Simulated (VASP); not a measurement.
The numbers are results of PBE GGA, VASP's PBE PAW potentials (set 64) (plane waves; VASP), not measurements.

The input files of a VASP run:

**INCAR**
```
SYSTEM = CoSn
PREC = Accurate
ENCUT = 400
EDIFF = 1E-6
NELM = 100
ALGO = Normal
LREAL = .FALSE.
LASPH = .TRUE.
ISMEAR = 1
SIGMA = 0.1
GGA = PE
LMAXMIX = 4
ISPIN = 2
MAGMOM = ...
LORBIT = 10
LWAVE = .FALSE.
LCHARG = .FALSE.
IBRION = 2
ISIF = 3
NSW = 60
EDIFFG = -0.02
```

KPOINTS:
```
Regular mesh
0
Gamma
 6 6 7
```

POSCAR:
```
CoSn
1
    2.6467932732    -4.5843803189     0.0000000000
    2.6467932732     4.5843803189    -0.0000000000
   -0.0000000000     0.0000000000     4.2192864736
Co Sn
3 3
Direct
  0.5000000000   0.0000000000   1.0000000000
  0.5000000000   0.5000000000   1.0000000000
  0.0000000000   0.5000000000   1.0000000000
  0.0000000000   0.0000000000   1.0000000000
  0.3333330000   0.6666670000   0.5000000000
  0.6666670000   0.3333330000   0.5000000000
```

POTCAR, in this order: Co Sn_d (PBE.64 set). Program: vasp_std.

Q: What will the output report for the number of irreducible k-points (NKPTS), largest plane-wave count, number of space-group operations, FFT grid (NGX, NGY, NGZ)?

A: 
```yaml
number of irreducible k-points (NKPTS): 28
largest_plane_wave_count: 1886
number_of_space_group_operations: 24
FFT grid (NGX, NGY, NGZ): 36 × 36 × 28
```

The compound is CoSn in the sg191 structure. This run relaxes it. It started spin-polarised and ended non-magnetic, with zero moment on every site. Symmetry was kept, so distortions that lower it aren't found. The start is the result of an earlier pass.
